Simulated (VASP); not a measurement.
All values below come from RPBE GGA, VASP's PBE PAW potentials (set 64) (plane waves; VASP 6.6.1).

VASP ran on this input.

File KPOINTS:
```
K-points
0
Gamma
  1 1 1
0 0 0
```

### INCAR
```
SYSTEM = Ba atom
PREC = Normal
ENCUT = 520
EDIFF = 1E-6
NELM = 200
ALGO = All
LREAL = .FALSE.
LASPH = .TRUE.
ISMEAR = 0
SIGMA = 0.01
GGA = RP
LMAXMIX = 4
ISPIN = 2
MAGMOM = 0
LORBIT = 10
LWAVE = .FALSE.
LCHARG = .FALSE.
ISYM = 0
NUPDOWN = 0
```

### POSCAR
```
Ba atom
1
   12.0000000000     0.0000000000     0.0000000000
    0.0000000000    12.5000000000     0.0000000000
    0.0000000000     0.0000000000    13.0000000000
Ba
1
Direct
  0.0000000000   0.0000000000   0.0000000000
```

POTCAR, in this order: Ba_sv (PBE.64 set). Program: vasp_gam. Read from the step before: WAVECAR.

What VASP printed:

OSZICAR:
```
       N       E                     dE             d eps       ncg     rms           ort
SDA:   1    -0.405510178913E-01   -0.40551E-01    0.00000E+00     9   0.102E-01   0.000E+00
CGA:   2    -0.442862427830E-01   -0.37352E-02   -0.37457E-02     9   0.513E-02  -0.615E-04
CGA:   3    -0.452758378059E-01   -0.98960E-03   -0.99099E-03     9   0.986E-03   0.658E-04
CGA:   4    -0.454593862863E-01   -0.18355E-03   -0.18406E-03     9   0.355E-03   0.172E-04
CGA:   5    -0.455618014030E-01   -0.10242E-03   -0.10228E-03     9   0.164E-03   0.192E-05
CGA:   6    -0.456060792553E-01   -0.44278E-04   -0.44277E-04     9   0.649E-04   0.177E-07
CGA:   7    -0.456207844759E-01   -0.14705E-04   -0.14697E-04     9   0.167E-04   0.291E-05
CGA:   8    -0.456252761821E-01   -0.44917E-05   -0.44057E-05     9   0.659E-05   0.301E-05
CGA:   9    -0.456274233969E-01   -0.21472E-05   -0.20849E-05     9   0.251E-05   0.149E-05
CGA:  10    -0.456282678905E-01   -0.84449E-06   -0.83474E-06     9   0.690E-06   0.232E-06
   1 F= -.45628268E-01 E0= -.45628268E-01  d E =-.170454E-15  mag=     0.0000
```

File OUTCAR:
```
------------------------ aborting loop because EDIFF is reached ----------------------------------------
  FORCE on cell =-STRESS in cart. coord.  units (eV):
  Direction    XX          YY          ZZ          XY          YZ          ZX
  --------------------------------------------------------------------------------------
  Total       -0.0766544     -0.0519900     -0.0335302     -0.0000006      0.0000010     -0.0000026
  in kB       -0.0629815     -0.0427165     -0.0275494     -0.0000005      0.0000008     -0.0000021
  external PRESSURE =      -0.0444158 kB  Pullay stress =       0.0000000 kB
  volume of cell :     1950.00
      direct lattice vectors                 reciprocal lattice vectors
    12.000000000  0.000000000  0.000000000     0.083333333  0.000000000  0.000000000
     0.000000000 12.500000000  0.000000000     0.000000000  0.080000000  0.000000000
     0.000000000  0.000000000 13.000000000     0.000000000  0.000000000  0.076923077
 POSITION                                       TOTAL-FORCE (eV/Angst)
 -----------------------------------------------------------------------------------
      0.00000      0.00000      0.00000         0.000000      0.000000      0.000000
 -----------------------------------------------------------------------------------
    total drift:                                0.000000      0.000000      0.000000
  FREE ENERGIE OF THE ION-ELECTRON SYSTEM (eV)
  ---------------------------------------------------
  free  energy   TOTEN  =        -0.0456282679 eV

  energy  without entropy=       -0.0456282679  energy(sigma->0) =       -0.04562827

 total charge

# of ion       s       p       d       tot
------------------------------------------
    1        2.164   5.577   0.000   7.740

 magnetization (x)

# of ion       s       p       d       tot
------------------------------------------
    1        0.000  -0.000  -0.000  -0.000
```
(Selected blocks of OUTCAR.)

The atom is in its closed-shell 6s² singlet state, the ground state of barium.

The cell is a free atom in a box.
